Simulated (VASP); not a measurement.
Level of theory: PBE GGA, VASP's PBE PAW potentials (set 64) (plane waves; VASP).

A VASP calculation is set up with these files.

INCAR:
```
ISMEAR  =  -1   # Fermi-Dirac
SIGMA  =  0.136   # width (eV)
EDIFF  =  1E-6
SYSTEM  =  AlCr2C
LCHARG  =  .FALSE.
ALGO  =  Normal   # blocked Davidson
GGA  =  PE
LWAVE  =  .FALSE.
ENCUT  =  400   # plane-wave cut-off (eV)
PREC  =  Accurate
LMAXMIX  =  4   # l cut-off of mixed one-centre charges
ISIF  =  2
LREAL  =  .FALSE.
LASPH  =  .TRUE.   # aspherical one-centre terms
NELM  =  100   # most electronic steps
```

KPOINTS:
```
K-points
0
gamma
 1 1 1
0 0 0
```

**POSCAR**
```
AlCr2C
12.4123490
  0.2241899579   0.0000000000   0.0000000000
 -0.1120949790   0.1941541444   0.0000000000
  0.0000000000   0.0000000000   1.0000000000
Al Cr C
2 4 2
Cartesian
  0.1120950911   0.0647179834   0.2500000000
 -0.0000001121   0.1294361610   0.7500000000
 -0.0000001121   0.1294361610   0.4149400000
  0.1120950911   0.0647179834   0.5850600000
  0.1120950911   0.0647179834   0.9149400000
 -0.0000001121   0.1294361610   0.0850600000
  0.0000000000   0.0000000000   0.5000000000
  0.0000000000   0.0000000000   0.0000000000
```

POTCAR, in this order: Al Cr_pv C (PBE.64 set). Program: vasp_std.

Output

OSZICAR:
```
       N       E                     dE             d eps       ncg     rms          rms(c)
DAV:   1     0.714832286234E+03    0.71483E+03   -0.29743E+04    74   0.157E+03
DAV:   2    -0.127764442483E+02   -0.72761E+03   -0.71118E+03    74   0.526E+02
DAV:   3    -0.803651552485E+02   -0.67589E+02   -0.65392E+02    98   0.154E+02
DAV:   4    -0.824580235794E+02   -0.20929E+01   -0.20040E+01    92   0.252E+01
DAV:   5    -0.825658195583E+02   -0.10780E+00   -0.94808E-01    87   0.473E+00    0.373E+01
DAV:   6    -0.748790982171E+02    0.76867E+01   -0.15218E+02    87   0.683E+01    0.121E+01
DAV:   7    -0.725507020325E+02    0.23284E+01   -0.26679E+01    82   0.333E+01    0.793E+00
DAV:   8    -0.723888995331E+02    0.16180E+00   -0.11066E+00    92   0.550E+00    0.192E+00
DAV:   9    -0.723864334324E+02    0.24661E-02   -0.17454E-01   111   0.205E+00    0.931E-01
DAV:  10    -0.723863470500E+02    0.86382E-04   -0.47838E-03    84   0.395E-01    0.386E-01
DAV:  11    -0.723864378089E+02   -0.90759E-04   -0.68405E-04    92   0.213E-01    0.171E-01
DAV:  12    -0.723864241725E+02    0.13636E-04   -0.20473E-04    92   0.855E-02    0.232E-02
DAV:  13    -0.723864286456E+02   -0.44731E-05   -0.38673E-05    92   0.327E-02    0.791E-03
DAV:  14    -0.723864294476E+02   -0.80202E-06   -0.11838E-05    52   0.111E-02    0.436E-03
DAV:  15    -0.723864300401E+02   -0.59251E-06   -0.77246E-06    52   0.572E-03
   1 F= -.72386430E+02 E0= -.72054930E+02  d E =-.663001E+00
```

### OUTCAR
```
------------------------ aborting loop because EDIFF is reached ----------------------------------------
  FORCE on cell =-STRESS in cart. coord.  units (eV):
  Direction    XX          YY          ZZ          XY          YZ          ZX
  --------------------------------------------------------------------------------------
  Total        3.0293060      3.0293043     26.1363572      0.0000000     -0.0000000     -0.0000000
  in kB       58.3081111     58.3080784    503.0728548      0.0000000     -0.0000000     -0.0000000
  external PRESSURE =     206.5630148 kB  Pullay stress =       0.0000000 kB
  volume of cell :       83.24
      direct lattice vectors                 reciprocal lattice vectors
     2.782724000  0.000000000  0.000000000     0.359360109  0.207476714  0.000000000
    -1.391362000  2.409909000  0.000000000     0.000000000  0.414953428  0.000000000
     0.000000000  0.000000000 12.412349000     0.000000000  0.000000000  0.080564928
 POSITION                                       TOTAL-FORCE (eV/Angst)
 -----------------------------------------------------------------------------------
      1.39136      0.80330      3.10309        -0.000000      0.000000      0.000000
     -0.00000      1.60661      9.30926         0.000000     -0.000000      0.000000
     -0.00000      1.60661      5.15038         0.000000     -0.000000     10.564963
      1.39136      0.80330      7.26197        -0.000000      0.000000    -10.564963
      1.39136      0.80330     11.35655        -0.000000      0.000000     10.564963
     -0.00000      1.60661      1.05579         0.000000     -0.000000    -10.564963
      0.00000      0.00000      6.20617         0.000000     -0.000000      0.000000
      0.00000      0.00000      0.00000        -0.000000     -0.000000      0.000000
 -----------------------------------------------------------------------------------
    total drift:                               -0.000856      0.000421      0.000000
  FREE ENERGIE OF THE ION-ELECTRON SYSTEM (eV)
  ---------------------------------------------------
  free  energy   TOTEN  =       -72.3864300401 eV

  energy  without entropy=      -71.7234293848  energy(sigma->0) =      -72.05492971
```
(Selected blocks of OUTCAR.)

### OUTCAR
```
 val. band max:       11.3043414635   @ k =   0.0000   0.0000   0.0000

 cond. band min:      12.0840096118   @ k =   0.0000   0.0000   0.0000


 Fermi energy:        11.9649630700

 k-point     1 :       0.0000    0.0000    0.0000
  band No.  band energies     occupation
      1     -31.0777      2.00000
      2     -31.0741      2.00000
      3     -30.7085      2.00000
      4     -30.7051      2.00000
      5     -30.2963      2.00000
      6     -30.2963      2.00000
      7     -30.2962      2.00000
      8     -30.2962      2.00000
      9     -30.2481      2.00000
     10     -30.2481      2.00000
     11     -30.2474      2.00000
     12     -30.2474      2.00000
     13      -2.3151      2.00000
     14      -2.0609      2.00000
     15      -0.0163      2.00000
     16       0.7333      2.00000
     17       3.8451      2.00000
     18       5.1151      2.00000
     19       7.1056      2.00000
     20       7.7750      2.00000
     21       7.7751      2.00000
     22       7.7794      2.00000
     23       7.7794      2.00000
     24       8.2115      2.00000
     25      10.4316      1.99997
     26      10.7491      1.99974
     27      11.2666      1.98830
     28      11.2666      1.98830
     29      11.3043      1.98458
     30      11.3043      1.98458
     31      12.0840      0.58829
     32      12.0840      0.58827
     33      12.1380      0.43770
     34      12.1380      0.43768
     35      12.9918      0.00105
     36      12.9931      0.00104
     37      13.0905      0.00051
```

At this cut-off the stress carries a Pulay error, which pulls relaxed volumes low.

The structure comes from a computed database's AlCr2C entry, with the cell scaled to a compressed volume; how it stands against other phases isn't given here. The cell was not relaxed at this level. The k-mesh is the Γ point alone (spacing up to 2.61 per Å, 2π included), far too coarse for this metal: the energy isn't converged, and the forces of 10.6 eV/Å and the apparent gap between the band edges are mainly artefacts of the mesh, not properties of AlCr2C. The large stress mixes the mesh's error with the real pressure of the compressed cell. The run is one of a series of settings (KPOINTS 1×1×1 Γ-centred mesh against the base run), some of them coarse on purpose. The run is not spin-polarised, so no magnetic state was tried.
